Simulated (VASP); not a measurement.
OSZICAR of a VASP run on Al:

File OSZICAR:
```
       N       E                     dE             d eps       ncg     rms          rms(c)
DAV:   1     0.272851420290E+02    0.27285E+02   -0.78879E+03  3816   0.925E+02
DAV:   2    -0.310858791249E+02   -0.58371E+02   -0.56490E+02  4986   0.125E+02
DAV:   3    -0.337479399574E+02   -0.26621E+01   -0.24731E+01  5138   0.229E+01
DAV:   4    -0.338334200478E+02   -0.85480E-01   -0.80445E-01  4900   0.310E+00
DAV:   5    -0.338391217795E+02   -0.57017E-02   -0.56321E-02  5028   0.446E-01    0.387E+00
DAV:   6    -0.337227143448E+02    0.11641E+00   -0.39151E-02  5312   0.897E-01    0.227E+00
DAV:   7    -0.337307948694E+02   -0.80805E-02   -0.82325E-01  5108   0.377E+00    0.750E-01
DAV:   8    -0.336352689357E+02    0.95526E-01   -0.66955E-01  4718   0.336E+00    0.227E-01
DAV:   9    -0.336367942450E+02   -0.15253E-02   -0.27625E-02  4856   0.862E-01    0.250E-01
DAV:  10    -0.336365480978E+02    0.24615E-03   -0.22765E-03  4682   0.233E-01    0.980E-02
DAV:  11    -0.336364937463E+02    0.54351E-04   -0.71914E-04  4596   0.102E-01    0.415E-02
DAV:  12    -0.336365062372E+02   -0.12491E-04   -0.18400E-04  4806   0.484E-02    0.194E-02
DAV:  13    -0.336365146757E+02   -0.84385E-05   -0.86869E-05  2390   0.141E-02
   1 F= -.33636515E+02 E0= -.33636673E+02  d E =-.336365E+02
       N       E                     dE             d eps       ncg     rms          rms(c)
DAV:   1    -0.336369272431E+02   -0.42101E-03   -0.38458E-03  4526   0.343E-01    0.281E-02
DAV:   2    -0.336369396326E+02   -0.12389E-04   -0.61585E-04  5020   0.127E-01    0.210E-02
DAV:   3    -0.336369445155E+02   -0.48830E-05   -0.69278E-04  4130   0.108E-01    0.169E-02
DAV:   4    -0.336369212276E+02    0.23288E-04   -0.21125E-04  4044   0.605E-02    0.109E-02
DAV:   5    -0.336369228929E+02   -0.16652E-05   -0.21233E-05  2408   0.169E-02
   2 F= -.33636923E+02 E0= -.33637083E+02  d E =-.408217E-03
       N       E                     dE             d eps       ncg     rms          rms(c)
DAV:   1    -0.336375603184E+02   -0.63909E-03   -0.33624E-02  4488   0.102E+00    0.804E-02
DAV:   2    -0.336375369723E+02    0.23346E-04   -0.36669E-03  4542   0.337E-01    0.558E-02
DAV:   3    -0.336376375368E+02   -0.10056E-03   -0.31604E-03  4814   0.239E-01    0.465E-02
DAV:   4    -0.336374688807E+02    0.16866E-03   -0.13832E-03  4676   0.157E-01    0.307E-02
DAV:   5    -0.336374710345E+02   -0.21538E-05   -0.58544E-05  4364   0.396E-02
   3 F= -.33637471E+02 E0= -.33637628E+02  d E =-.956359E-03
```

Which electronic solver shows in the log?

It is blocked Davidson (ALGO = Normal, or the opening steps of other solvers). The INCAR had ALGO = Normal.

Can the final energy be trusted as converged?

Self-consistency and the force threshold were reached, but VASP warned of too few bands, so the energy should be checked with more. The run stopped with EDIFF = 1E-5, NELM = 100, NSW = 40 and EDIFFG = -0.03 after 3 ionic steps (PBE GGA, plane waves, VASP's PBE PAW potentials (set 64)).

The cell is a 9-atom supercell of fcc Al with its (111) planes slid along <112> into a stacking fault, so the energy isn't that of perfect fcc Al. The warning was that the highest band is occupied at some k-points.
